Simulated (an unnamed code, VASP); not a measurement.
# NiSe2: VASP beside the unnamed code, part 2 of 2

Wanted: the spread between two codes on one cell, functional and k mesh. Of the first pair: The structure shown is the start of the unnamed-code relaxation below; VASP solves that cell, so the two are compared at the walk's first step.

VASP 6.6.1 and the unnamed code.

So far: The starting structure; the unnamed code: relaxation, LDA; VASP: single point, LDA, start cell, pair 1.

## Step 3: VASP: single point, LDA, start cell, pair 1 (continued)

Level of this step: LDA, no spin polarisation; plane waves and PAW (Ni, Se) (VASP).

Numbers of over 12 decimals in the logs are rounded to 6 here.

From OUTCAR (step 3):

```text
ion  position               nearest neighbor table
   1  0.000  0.000  0.319-   2 2.54   3 2.54   3 2.54   2 2.54   3 2.54   2 2.54
   2  0.333  0.667  0.369-   1 2.54   1 2.54   1 2.54
   3  0.667  0.333  0.269-   1 2.54   1 2.54   1 2.54

  LATTYP: Found a hexagonal cell.
 ALAT       =     3.5560000000
 C/A-ratio  =     8.3751535433

 Subroutine GETGRP returns: Found 12 space group operations
 (whereof  6 operations were pure point group operations)

The static configuration has the point symmetry C_3v.
 The point group associated with its full space group is D_3d.

 Found     12 irreducible k-points:

   k-points           NKPTS =     12   k-points in BZ     NKDIM =     12   number of bands    NBANDS=     17

   dimension x,y,z NGX =    28 NGY =   28 NGZ =  224
   dimension x,y,z NGXF=    56 NGYF=   56 NGZF=  448

   ENCUT  =  520.0 eV  38.22 Ry    6.18 a.u.   6.61  6.61 55.37*2*pi/ulx,y,z

   NELECT =      22.0000    total number of electrons

 k-points in reciprocal lattice and weights: Automatic mesh
   0.00000000  0.00000000  0.00000000       0.012
   0.11111111  0.00000000  0.00000000       0.074
   0.22222222  0.00000000  0.00000000       0.074
   0.33333333 -0.00000000  0.00000000       0.074
   0.44444444  0.00000000  0.00000000       0.074
   0.11111111  0.11111111  0.00000000       0.074
   0.22222222  0.11111111  0.00000000       0.148
   0.33333333  0.11111111  0.00000000       0.148
   0.44444444  0.11111111  0.00000000       0.074
   0.22222222  0.22222222  0.00000000       0.074
   0.33333333  0.22222222  0.00000000       0.148
   0.33333333  0.33333333  0.00000000       0.025

 dipolmoment           0.000000      0.000000      0.000009 electrons x Angstroem

 average (electrostatic) potential at core
       1 -95.0215       2 -68.2480       3 -68.2480

 E-fermi :  -3.6353

 k-point     1 :       0.0000    0.0000    0.0000
  band No.  band energies     occupation
    ...
      5      -6.5555      2.00000
      6      -5.4557      2.00000
      7      -5.4557      2.00000
      8      -5.1594      2.00000
      9      -4.9548      2.00000
     10      -3.2527      0.00000
     11      -3.2527      0.00000
     12      -2.2029      0.00000
     13      -2.2029      0.00000
     14       0.5998      0.00000
    ...

 k-point     2 :       0.1111    0.0000    0.0000
  band No.  band energies     occupation
    ...
      6      -5.5955      2.00000
      7      -5.4939      2.00000
      8      -5.2484      2.00000
      9      -4.7466      2.00000
     10      -3.8604      1.99997
     11      -3.3962      0.00001
     12      -2.8634      0.00000
     13      -2.3078      0.00000
     14       1.0063      0.00000
     15       1.6094      0.00000
    ...

 k-point     3 :       0.2222    0.0000    0.0000
  band No.  band energies     occupation
    ...
      7      -5.5440      2.00000
      8      -5.3726      2.00000
      9      -4.6558      2.00000
     10      -4.5124      2.00000
     11      -3.8007      1.99949
     12      -3.6093      0.42836
     13      -2.4795      0.00000
     14       1.7000      0.00000
     15       1.9385      0.00000
     16       2.4117      0.00000
    ...

  Total       -6.1872929     -6.1872915     -6.7754196      0.0000000     -0.0000000     -0.0000000
  in kB      -30.3950344    -30.3950277    -33.2842026      0.0000000     -0.0000000     -0.0000000
  external PRESSURE =     -31.3580882 kB  Pullay stress =       0.0000000 kB

  energy-cutoff  :      520.00
  volume of cell :      326.14
      direct lattice vectors                 reciprocal lattice vectors
     3.556000000  0.000000000  0.000000000     0.281214848  0.162359486  0.000000000
    -1.778000000  3.079586000  0.000000000     0.000000000  0.324718972  0.000000000
     0.000000000  0.000000000 29.782046000     0.000000000  0.000000000  0.033577277

 POSITION                                       TOTAL-FORCE (eV/Angst)
 -----------------------------------------------------------------------------------
      0.00000      0.00000      9.49551        -0.000000     -0.000000     -0.000000
     -0.00000      2.05306     10.99102        -0.000000      0.000000     -2.264278
      1.77800      1.02653      8.00000         0.000000      0.000000      2.264278
 -----------------------------------------------------------------------------------
    total drift:                               -0.000000     -0.000000      0.000116

  FREE ENERGIE OF THE ION-ELECTRON SYSTEM (eV)
  ---------------------------------------------------
  free  energy   TOTEN  =       -14.5867164220 eV

  energy  without entropy=      -14.5825987109  energy(sigma->0) =      -14.58465757

 vacuum level on the upper side and lower side of the slab         1.820         1.820

 total charge
# of ion       s       p       d       tot
------------------------------------------
    1        0.390   0.407   8.264   9.061
    2        1.495   2.155   0.029   3.679
    3        1.495   2.155   0.029   3.679
--------------------------------------------------
tot          3.379   4.717   8.322  16.418

[... 3 further parts left out ...]
```

This run has no spin polarisation, so a moment on Ni, if there is one, isn't seen.

## Step 4: Side by side

Known differences besides the potentials themselves: the unnamed code cuts the interaction across the vacuum, VASP repeats the sheet with a dipole correction (LDIPOL); the data sets hold 50 valence electrons in the unnamed code (on its default PAW (the set named soft_2) files) and 22 in VASP; the cutoff is 420 eV in the unnamed code and 520 eV in VASP; VASP's log shows a relativistic correction to its local exchange, the unnamed code's none. Total energies have different zeros and are not compared.

Forces (eV/Å; atoms numbered as in POSCAR):

```
atom       unnamed x, y, z          VASP x, y, z
 Ni1   0.000, 0.000, 0.000   0.000, 0.000, 0.000
 Se2  0.000, 0.000, -2.285  0.000, 0.000, -2.264
 Se3   0.000, 0.000, 2.285   0.000, 0.000, 2.264
```

The forces differ by 9.8 meV/Å r.m.s., which is 0.9 % of the r.m.s. force of 1.067 eV/Å (both taken over all components). Where the cell holds vacuum, a pressure given here is an average over it and none of the material.

## Step 5: unnamed code: relaxation, LDA

This run makes the geometry at which the two programs are then compared.

The structure compared here is the end of the unnamed-code relaxation.

This is the run of step 2 again, met here at its other cell.

## Step 6: VASP: single point, LDA, relaxed cell, pair 2

The same cell, functional (in two slightly different forms), mesh and smearing now go to VASP, with its own data sets.

INCAR

```
SYSTEM = NiSe2
PREC = Accurate
ENCUT = 520
EDIFF = 1E-06
NELM = 120
ISMEAR = -1
SIGMA = 0.02
LREAL = .FALSE.
ALGO = Normal
GGA = PW92
NBANDS = 17
LASPH = .TRUE.
LORBIT = 11
LWAVE = .FALSE.
LCHARG = .FALSE.
ISIF = 2
LDIPOL = .TRUE.
IDIPOL = 3
DIPOL = 0.5 0.5 0.319
LVHAR = .TRUE.
GGA_COMPAT = .FALSE.
NELMDL = -8
```

POSCAR

```
NiSe2
1.0
    3.4499584898      0.0000000000      0.0000000000
   -1.7249792449      2.9877516941      0.0000000000
    0.0000000000      0.0000000000     29.7820460273
Ni Se
1 2
Direct
    0.0000000000      0.0000000000      0.3188334172
    0.3333333333      0.6666666667      0.3596802550
    0.6666666667      0.3333333333      0.2779865794
```

KPOINTS

```
Automatic mesh
0
Gamma
9 9 1
0 0 0
```

The projector-augmented-wave data sets are Ni and Se (LDA family, release 64).

Run with:

```
$ mpirun -np 1 vasp_std
```

Log:

```text
[banner, memory and clock lines left out]
running    1 mpi-ranks, on    1 nodes
[...]
[... a notice as in an earlier step ...]

 LDA part: xc-table for (Slater(with rela. corr.)+PW92), standard interpolation
 POSCAR, INCAR and KPOINTS ok, starting setup
[...]
entering main loop
       N       E                     dE             d eps       ncg     rms          rms(c)
DAV:   1     0.158341710484E+03    0.15834E+03   -0.72310E+03   408   0.928E+02
DAV:   2     0.278213024003E+01   -0.15556E+03   -0.14818E+03   530   0.216E+02
DAV:   3    -0.169558667360E+02   -0.19738E+02   -0.19044E+02   505   0.815E+01
DAV:   4    -0.175760523527E+02   -0.62019E+00   -0.61941E+00   563   0.173E+01
[...]
DAV:  24    -0.155299985486E+02   -0.35469E-05   -0.14125E-07   437   0.507E-03    0.114E-03
DAV:  26    -0.155300014115E+02   -0.12440E-05   -0.40528E-08   421   0.161E-03    0.479E-04
DAV:  27    -0.155300018434E+02   -0.43192E-06   -0.10480E-08   414   0.164E-03
   1 F= -.15530002E+02 E0= -.15528950E+02  d E =-.210415E-02
```

Parts of OUTCAR (step 6):

```text
  Total        0.0377857      0.0377857      0.0468306      0.0000000      0.0000000      0.0000000
  in kB        0.1972082      0.1972082      0.2444150      0.0000000      0.0000000      0.0000000
  external PRESSURE =       0.2129438 kB  Pullay stress =       0.0000000 kB

 POSITION                                       TOTAL-FORCE (eV/Angst)
 -----------------------------------------------------------------------------------
      0.00000      0.00000      9.49551         0.000000      0.000000      0.000000
     -0.00000      1.99183     10.71201        -0.000000     -0.000000      0.020546
      1.72498      0.99592      8.27901         0.000000      0.000000     -0.020546
 -----------------------------------------------------------------------------------
    total drift:                                0.000000     -0.000000      0.000121

  FREE ENERGIE OF THE ION-ELECTRON SYSTEM (eV)
  ---------------------------------------------------
  free  energy   TOTEN  =       -15.5300018434 eV

  energy  without entropy=      -15.5278976894  energy(sigma->0) =      -15.52894977

[... 1 part as in an earlier step ...]

[... 2 further parts left out ...]
[key lines of the parts left out:]
E-fermi :  -3.1305
```

## Step 7: Comparison

What differs besides the data sets and the points named for the pairs above, as far as they apply: the data sets hold 50 valence electrons in the unnamed code (on its default PAW (the set named soft_2) files) and 22 in VASP. Total energies have different zeros and are not compared.

Both answers:

```csv
quantity,unnamed code,VASP,difference
gap on the k mesh (eV),0.070,0.046,+0.025
```

The largest component of a force difference here is 19 meV/Å. A gap on the mesh is an upper bound, since the band edges may lie between its points. Where the cell holds vacuum, a pressure given here is an average over it and none of the material.

## Step 8: Summary of results

| Property | Result |
| --- | --- |
| r.m.s. force difference (single point, LDA, start cell, pair 1) | 0.92 % of the r.m.s. force |
| difference in gap on the k mesh (single point, LDA, relaxed cell, pair 2) | 0.025 eV |
| r.m.s. force difference (single point, LDA, relaxed cell, pair 2) | 9.1 meV/Å |

What this shows: The r.m.s. force difference is 9.1 meV/Å (single point, LDA, relaxed cell, pair 2), within the 12 meV/Å picked in this series as the mark of a large difference. The data sets hold unlike numbers of valence electrons (50 in the unnamed code and 22 in VASP), so part of the differences may come from the potentials. Such differences can come from data sets, numerical settings and the points named under the comparisons, not from the functional's error against experiment.

[Lines on the potential files, build, host, timing and source positions are cut from VASP's logs without a mark.]

[Logs are printed without paths, hosts, clocks, repeated set-up lines and the standing remarks that a program may print on its own settings, such as how far it seeks lower states.]

[Hosts, paths, dates, database ids (printed as entryN), source tags and the programs' standing remarks are cut or masked in the printed files.]

[VASP runs that did not converge can be left out without a line of their own.]
